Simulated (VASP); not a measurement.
These are LDA (Ceperley-Alder, Perdew-Zunger), VASP's LDA PAW potentials (set 64) (plane waves; VASP 6.6.1) values and carry that method's errors.

VASP ran on this input.

### POSCAR
```
Na
1
   -2.0137254733     2.0137254733     2.0137254733
    2.0137254733    -2.0137254733     2.0137254733
    2.0137254733     2.0137254733    -2.0137254733
Na
1
Direct
  1.0000000000   0.0000000000   0.0000000000
```

KPOINTS:
```
Automatic mesh
0
Gamma
13 13 13
0 0 0
```

INCAR:
```
SYSTEM=Na
PREC=Accurate; ENCUT=500; LREAL=.False.
LASPH=.True.
EDIFF=1E-6; NELM=100; ALGO=Normal
ISMEAR=1; SIGMA=0.1
IBRION=2; NSW=40; ISIF=3
EDIFFG=-0.02
LWAVE=.False.; LCHARG=.False.
```

POTCAR, in this order: Na_pv (LDA.64 set). Program: vasp_std.

What VASP printed:

File OUTCAR:
```
 ion  position               nearest neighbor table
   1  0.000  0.000  0.000-
  LATTYP: Found a body centered cubic cell.
 ALAT       =     4.0274509466
 Subroutine PRICEL returns:
 Original cell was already a primitive cell.
 Subroutine GETGRP returns: Found 48 space group operations
The static configuration has the point symmetry O_h .
The dynamic configuration has the point symmetry O_h .
 Subroutine INISYM returns: Found 48 space group operations
 Subroutine IBZKPT returns following result:
 Found     84 irreducible k-points:

 Following reciprocal coordinates:
            Coordinates               Weight
  0.000000  0.000000  0.000000      1.000000
  0.076923  0.000000  0.000000     12.000000
  0.153846  0.000000  0.000000     12.000000
  0.230769  0.000000  0.000000     12.000000
  0.307692  0.000000  0.000000     12.000000
  0.384615  0.000000  0.000000     12.000000
  0.461538  0.000000  0.000000     12.000000
  0.076923  0.076923  0.000000     24.000000
  0.153846  0.076923 -0.000000     48.000000
  0.230769  0.076923  0.000000     48.000000
  0.307692  0.076923 -0.000000     48.000000
  0.384615  0.076923  0.000000     48.000000
  0.461538  0.076923  0.000000     24.000000
  0.153846  0.153846  0.000000     24.000000
  0.230769  0.153846 -0.000000     48.000000
  0.307692  0.153846 -0.000000     48.000000
  0.384615  0.153846 -0.000000     48.000000
  0.230769  0.230769  0.000000     24.000000
  0.307692  0.230769 -0.000000     48.000000
  0.384615  0.230769  0.000000     24.000000
  0.307692  0.307692  0.000000     24.000000
  0.076923  0.076923  0.076923      8.000000
  0.153846  0.076923  0.076923     24.000000
  0.230769  0.076923  0.076923     24.000000
  0.307692  0.076923  0.076923     24.000000
...
```

**OSZICAR**
```
       N       E                     dE             d eps       ncg     rms          rms(c)
DAV:   1     0.196418211687E+02    0.19642E+02   -0.38539E+03  1176   0.822E+02
DAV:   2    -0.108893999112E+01   -0.20731E+02   -0.20719E+02  1211   0.136E+02
DAV:   3    -0.145213974784E+01   -0.36320E+00   -0.36320E+00  1505   0.261E+01
DAV:   4    -0.145500606242E+01   -0.28663E-02   -0.28663E-02  1498   0.211E+00
DAV:   5    -0.145503472808E+01   -0.28666E-04   -0.28666E-04  1470   0.178E-01    0.212E-01
DAV:   6    -0.145355978813E+01    0.14749E-02   -0.95358E-04  1393   0.544E-01    0.137E-01
DAV:   7    -0.145271575319E+01    0.84403E-03   -0.13467E-03  1260   0.544E-01    0.221E-02
DAV:   8    -0.145270007893E+01    0.15674E-04   -0.96243E-05  1330   0.221E-01    0.250E-03
DAV:   9    -0.145270035019E+01   -0.27126E-06   -0.35322E-07   784   0.886E-03
   1 F= -.14527004E+01 E0= -.14524733E+01  d E =-.145270E+01
       N       E                     dE             d eps       ncg     rms          rms(c)
DAV:   1    -0.145332752560E+01   -0.62745E-03   -0.16885E-02  1176   0.288E+00    0.147E-01
DAV:   2    -0.145294410051E+01    0.38343E-03   -0.43103E-04  1176   0.441E-01    0.758E-02
DAV:   3    -0.145280736660E+01    0.13673E-03   -0.20734E-04  1176   0.291E-01    0.686E-03
DAV:   4    -0.145279847893E+01    0.88877E-05   -0.83285E-06  1225   0.663E-02    0.937E-04
DAV:   5    -0.145279828534E+01    0.19359E-06   -0.66847E-08   609   0.631E-03
   2 F= -.14527983E+01 E0= -.14525720E+01  d E =-.979351E-04
```

File OUTCAR:
```
------------------------ aborting loop because EDIFF is reached ----------------------------------------
  FORCE on cell =-STRESS in cart. coord.  units (eV):
  Direction    XX          YY          ZZ          XY          YZ          ZX
  --------------------------------------------------------------------------------------
  Total        0.0143125      0.0143125      0.0143125     -0.0000000     -0.0000000      0.0000000
  in kB        0.6994281      0.6994281      0.6994281     -0.0000000     -0.0000000      0.0000000
  external PRESSURE =       0.6994281 kB  Pullay stress =       0.0000000 kB
  volume of cell :       32.79
      direct lattice vectors                 reciprocal lattice vectors
    -2.016233146  2.016233146  2.016233146     0.000000000  0.247987194  0.247987194
     2.016233146 -2.016233146  2.016233146     0.247987194  0.000000000  0.247987194
     2.016233146  2.016233146 -2.016233146     0.247987194  0.247987194  0.000000000
 POSITION                                       TOTAL-FORCE (eV/Angst)
 -----------------------------------------------------------------------------------
      0.00000     -0.00000      0.00000        -0.000000     -0.000000      0.000000
 -----------------------------------------------------------------------------------
    total drift:                                0.000000     -0.000000      0.000000
  FREE ENERGIE OF THE ION-ELECTRON SYSTEM (eV)
  ---------------------------------------------------
  free  energy   TOTEN  =        -1.4527982853 eV

  energy  without entropy=       -1.4521195510  energy(sigma->0) =       -1.45257204

 reached required accuracy - stopping structural energy minimisation
```
(Selected blocks of OUTCAR.)

### CONTCAR
```
Na
   1.00000000000000
    -2.0162331459063814    2.0162331459063814    2.0162331459063814
     2.0162331459063814   -2.0162331459063814    2.0162331459063814
     2.0162331459063814    2.0162331459063814   -2.0162331459063814
  Na
     1
Direct
     0.0000000000000000    0.0000000000000000    0.0000000000000000
```

OUTCAR:
```
 val. band max:        0.4808466683   @ k =  -0.3077   0.3077   0.3077

 cond. band min:       0.5819167899   @ k =  -0.3846   0.4615   0.0769


 Fermi energy:         0.5712374302

 k-point     1 :       0.0000    0.0000    0.0000
  band No.  band energies     occupation
      1     -24.3288      2.00000
      2     -24.3288      2.00000
      3     -24.3288      2.00000
      4      -3.0266      2.00000
      5      12.9671      0.00000
      6      12.9671      0.00000
      7      12.9671      0.00000

 k-point     2 :       0.0769    0.0000    0.0000
  band No.  band energies     occupation
      1     -24.3322      2.00000
      2     -24.3300      2.00000
      3     -24.3289      2.00000
      4      -2.9128      2.00000
      5      11.6322      0.00000
      6      12.3175      0.00000
      7      12.5994      0.00000

 k-point     3 :       0.1538    0.0000    0.0000
  band No.  band energies     occupation
      1     -24.3412      2.00000
      2     -24.3329      2.00000
      3     -24.3289      2.00000
      4      -2.5732      2.00000
      5       9.4996      0.00000
      6      11.3574      0.00000
      7      11.9501      0.00000

 k-point     4 :       0.2308    0.0000    0.0000
  band No.  band energies     occupation
      1     -24.3538      2.00000
      2     -24.3371      2.00000
      3     -24.3289      2.00000
      4      -2.0129      2.00000
      5       7.4574      0.00000
      6      10.5312      0.00000
      7      11.3564      0.00000

 k-point     5 :       0.3077    0.0000    0.0000
  band No.  band energies     occupation
      1     -24.3671      2.00000
      2     -24.3415      2.00000
      3     -24.3289      2.00000
      4      -1.2397      2.00000
      5       5.5710      0.00000
      6       9.8983      0.00000
      7      10.8952      0.00000

 k-point     6 :       0.3846    0.0000    0.0000
  band No.  band energies     occupation
      1     -24.3781      2.00000
...
```

The compound is Na in the bcc structure. This run relaxes it, but the loose EDIFFG stops it after two steps with 0.7 kB of pressure left, so the final cell is still somewhat too small for this level. Na is a metal: the space between the printed band edges comes from the finite k-mesh and is no gap. Symmetry was kept, so distortions that lower it aren't found.
